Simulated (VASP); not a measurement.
Calculation: PBE GGA + U (Dudarev), VASP's PBE PAW potentials (set 64) (plane waves; VASP 6.6.1).

Input for VASP

File POSCAR:
```
CrO2
8.9030360
  0.5000000000   0.0000000000   0.0000000000
  0.0000000000   0.5000000000   0.0000000000
  0.0000000000   0.0000000000   0.3304336858
Cr O
2 4
direct
  0.0000000000   0.0000000000   0.5000000000
  0.5000000000   0.5000000000   0.0000000000
  0.1972600000   0.1972600000   0.0000000000
  0.8027400000   0.8027400000   0.0000000000
  0.3027400000   0.6972600000   0.5000000000
  0.6972600000   0.3027400000   0.5000000000
```

**KPOINTS**
```
Automatic
0
Gamma
5 5 7
0 0 0
```

### INCAR
```
ALGO=Normal
EDIFF=1E-6
ENCUT=400
GGA=PE
ISIF=2
ISMEAR=-1
ISPIN=2
LASPH=T
LCHARG=F
LDAU=T
LDAUJ=0 0
LDAUL=2 -1
LDAUTYPE=2
LDAUU=4.0 0
LMAXMIX=4
LORBIT=11
LREAL=F
LWAVE=F
NELM=100
PREC=Accurate
SIGMA=0.1
SYSTEM=CrO2
```

POTCAR, in this order: Cr_pv O (PBE.64 set). Program: vasp_std. The INCAR's line for the spin-polarised start is left out here.

Output of the run:

OSZICAR:
```
       N       E                     dE             d eps       ncg     rms          rms(c)
DAV:   1     0.541869150667E+03    0.54187E+03   -0.24024E+04  2992   0.146E+03
DAV:   2    -0.484777508587E+01   -0.54672E+03   -0.51302E+03  3317   0.462E+02
DAV:   3    -0.572057303853E+02   -0.52358E+02   -0.50984E+02  3270   0.150E+02
DAV:   4    -0.583148975507E+02   -0.11092E+01   -0.10973E+01  3625   0.221E+01
DAV:   5    -0.583396548605E+02   -0.24757E-01   -0.24754E-01  3624   0.324E+00    0.405E+01
DAV:   6    -0.489746706699E+02    0.93650E+01   -0.11699E+02  3378   0.961E+01    0.333E+01
DAV:   7    -0.447469365120E+02    0.42277E+01   -0.55712E+01  3504   0.780E+01    0.171E+01
DAV:   8    -0.440728853855E+02    0.67405E+00   -0.35402E+00  3293   0.166E+01    0.714E+00
DAV:   9    -0.439886544402E+02    0.84231E-01   -0.16858E+00  3894   0.141E+01    0.369E+00
DAV:  10    -0.439650193330E+02    0.23635E-01   -0.49101E-01  3663   0.661E+00    0.136E+00
DAV:  11    -0.439688755776E+02   -0.38562E-02   -0.35020E-02  3867   0.128E+00    0.118E+00
DAV:  12    -0.439689241532E+02   -0.48576E-04   -0.16478E-03  3915   0.306E-01    0.898E-01
DAV:  13    -0.439686139848E+02    0.31017E-03   -0.35055E-03  4036   0.515E-01    0.291E-01
DAV:  14    -0.439690985284E+02   -0.48454E-03   -0.96658E-04  3694   0.218E-01    0.140E-01
DAV:  15    -0.439691362149E+02   -0.37686E-04   -0.16628E-04  3752   0.116E-01    0.942E-02
DAV:  16    -0.439692136240E+02   -0.77409E-04   -0.27867E-04  4310   0.134E-01    0.966E-02
DAV:  17    -0.439692338275E+02   -0.20204E-04   -0.55924E-05  3402   0.470E-02    0.601E-02
DAV:  18    -0.439692420274E+02   -0.81999E-05   -0.87433E-05  3736   0.963E-02    0.224E-02
DAV:  19    -0.439692450426E+02   -0.30152E-05   -0.94124E-06  3356   0.217E-02    0.898E-03
DAV:  20    -0.439692451370E+02   -0.94390E-07   -0.12808E-06  1985   0.127E-02
   1 F= -.43969245E+02 E0= -.43952236E+02  d E =-.340188E-01  mag=     4.0000
```

**OUTCAR**
```
------------------------ aborting loop because EDIFF is reached ----------------------------------------
  FORCE on cell =-STRESS in cart. coord.  units (eV):
  Direction    XX          YY          ZZ          XY          YZ          ZX
  --------------------------------------------------------------------------------------
  Total       -0.4461601     -0.4461601      0.7671658      0.0000000      0.0000000      0.0000000
  in kB      -12.2620369    -12.2620369     21.0843940      0.0000000      0.0000000      0.0000000
  external PRESSURE =      -1.1465599 kB  Pullay stress =       0.0000000 kB
  volume of cell :       58.30
      direct lattice vectors                 reciprocal lattice vectors
     4.451518000  0.000000000  0.000000000     0.224642470  0.000000000  0.000000000
     0.000000000  4.451518000  0.000000000     0.000000000  0.224642470  0.000000000
     0.000000000  0.000000000  2.941863000     0.000000000  0.000000000  0.339920656
 POSITION                                       TOTAL-FORCE (eV/Angst)
 -----------------------------------------------------------------------------------
      0.00000      0.00000      1.47093         0.000000      0.000000      0.000000
      2.22576      2.22576      0.00000         0.000000      0.000000      0.000000
      0.87811      0.87811      0.00000         0.151326      0.151326      0.000000
      3.57341      3.57341      0.00000        -0.151326     -0.151326      0.000000
      1.34765      3.10387      1.47093        -0.151326      0.151326      0.000000
      3.10387      1.34765      1.47093         0.151326     -0.151326      0.000000
 -----------------------------------------------------------------------------------
    total drift:                                0.000000      0.000000     -0.000000
  FREE ENERGIE OF THE ION-ELECTRON SYSTEM (eV)
  ---------------------------------------------------
  free  energy   TOTEN  =       -43.9692451370 eV

  energy  without entropy=      -43.9352263153  energy(sigma->0) =      -43.95223573

 total charge

# of ion       s       p       d       tot
------------------------------------------
    1        0.365   6.455   3.947  10.767
    2        0.365   6.455   3.947  10.767
    3        1.597   3.482   0.000   5.078
    4        1.597   3.482   0.000   5.078
    5        1.597   3.482   0.000   5.078
    6        1.597   3.482   0.000   5.078
--------------------------------------------------
tot          7.116  26.838   7.893  41.847

 magnetization (x)

# of ion       s       p       d       tot
------------------------------------------
    1        0.028   0.036   2.376   2.439
    2        0.028   0.036   2.376   2.439
    3       -0.006  -0.208   0.000  -0.214
    4       -0.006  -0.208   0.000  -0.214
    5       -0.006  -0.208   0.000  -0.214
    6       -0.006  -0.208   0.000  -0.214
--------------------------------------------------
tot          0.030  -0.759   4.752   4.023
```
(Selected blocks of OUTCAR.)

File OUTCAR:
```
 val. band max:        5.0140945356   @ k =   0.2000   0.0000   0.0000

 cond. band min:       5.1004644881   @ k =   0.0000   0.0000   0.0000


 Fermi energy:         5.0259280557

 spin component 1

 k-point     1 :       0.0000    0.0000    0.0000
  band No.  band energies     occupation
      1     -39.7705      1.00000
      2     -39.7705      1.00000
      3     -39.7046      1.00000
      4     -39.7046      1.00000
      5     -39.5019      1.00000
      6     -39.4896      1.00000
      7     -14.0321      1.00000
      8     -12.3168      1.00000
      9     -11.9221      1.00000
     10     -11.9221      1.00000
     11      -2.4101      1.00000
     12      -1.4798      1.00000
     13      -0.8342      1.00000
     14       0.2677      1.00000
     15       0.2677      1.00000
     16       1.8284      1.00000
     17       1.8284      1.00000
     18       2.1855      1.00000
     19       2.2206      1.00000
     20       2.7720      1.00000
     21       2.7720      1.00000
     22       2.9014      1.00000
     23       3.7390      1.00000
     24       3.9709      0.99997
     25       4.4931      0.99517
     26       4.4931      0.99517
     27       5.1005      0.32183
     28       6.2934      0.00000
     29       6.5169      0.00000
     30       9.2136      0.00000
     31       9.2136      0.00000

 k-point     2 :       0.2000    0.0000    0.0000
  band No.  band energies     occupation
      1     -39.7686      1.00000
      2     -39.7680      1.00000
      3     -39.7070      1.00000
      4     -39.7069      1.00000
      5     -39.5009      1.00000
      6     -39.4908      1.00000
      7     -13.8819      1.00000
      8     -12.4469      1.00000
      9     -11.9984      1.00000
     10     -11.9410      1.00000
     11      -2.1449      1.00000
     12      -1.3896      1.00000
     13      -0.5592      1.00000
     14       0.3192      1.00000
     15       0.3605      1.00000
...
```

At this cut-off the stress carries a Pulay error, which pulls relaxed volumes low. The run has a spin-polarised start. Other spin orders were not tried in this run.

The structure comes from a computed database's CrO2 entry (P4_2/mnm); how it stands against other phases isn't given here. The cell was not relaxed at this level. The k-mesh is coarse (spacing up to 0.31 per Å, 2π included), so the numbers may not be converged in it. The run is one of a series of settings (LDAU = .TRUE., LDAUJ = 0 0, LDAUL = 2 -1, LDAUTYPE = 2, LDAUU = 4.0 0 against the base run), some of them coarse on purpose. The lines "val. band max" and "cond. band min" don't show a gap here: they are the mesh's nearest levels below and above the Fermi energy, and the state is metallic, with partly filled levels in spin component 1. Other orbital states were not tried with this U.
